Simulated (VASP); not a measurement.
Set up this calculation in VASP 6.6.1, as the native input.

| Property | Result |
| --- | --- |
| Task | single point |
| Functional | PBEsol |
| Potentials or basis | VASP PAW PBE potentials, release 64 (Mg, O) |
| Cutoff | 520 eV |
| k mesh | 10 × 10 × 10 |
| Occupations | fermi-dirac, width 0.05 eV |
| Spin | no spin polarisation |
| Ladder | free |
| Further INCAR settings | ALGO = Normal; EDIFF = 1e-07; NBANDS = 14 |

The structure of MgO2 lies in POSCAR:

```
MgO2
1.0
    1.6047610160      0.9265092046      3.4939788749
   -1.6047610160      0.9265092046      3.4939788749
    0.0000000000     -1.8530184092      3.4939788749
Mg O
1 2
Direct
    0.0000000000      0.0000000000      0.0000000000
    0.5712140000      0.5712140000      0.5712140000
    0.4287860000      0.4287860000      0.4287860000
```

The cell comes from a database or a generator and needn't be the stable form of this composition.

The input as run:

INCAR

```
PREC     = Accurate       # precision mode
ENCUT    = 520            # plane-wave cutoff, eV
EDIFF    = 1E-7           # SCF threshold, eV
ISMEAR   = -1             # smearing method
SIGMA    = 0.05           # smearing width, eV
LREAL    = F              # projectors in reciprocal space
LASPH    = T              # aspherical terms in the spheres
NELM     = 100            # most SCF steps
ALGO     = Normal         # electronic algorithm
ISIF     = 2              # what is computed and relaxed
LWAVE    = F              # write WAVECAR
LCHARG   = T              # write CHGCAR
GGA      = PS             # functional
LELF     = T              # ELF
LVHAR    = T            
NBANDS   = 14             # bands
```

KPOINTS

```
regular mesh
0
Gamma
  10 10 10
```

Potentials or basis: VASP PAW PBE potentials, release 64 (Mg, O).

Command:

```bash
$ cat potpaw_PBE.64/Mg/POTCAR potpaw_PBE.64/O/POTCAR > POTCAR
$ mpirun -np 1 vasp_std > vasp.out
```

It gave:

```
Pressure               : -5.0 GPa
Largest force          : 0.122 eV/Å
Band gap on the k mesh : 2.21 eV, direct
```

Caveat: the PAW data sets were made with another functional, which shifts forces and pressure a little.

It took 47 s on 1 thread of Intel(R) Xeon(R) Platinum 8488C (Sapphire Rapids), on a shared host, peak memory 0.2 GiB.
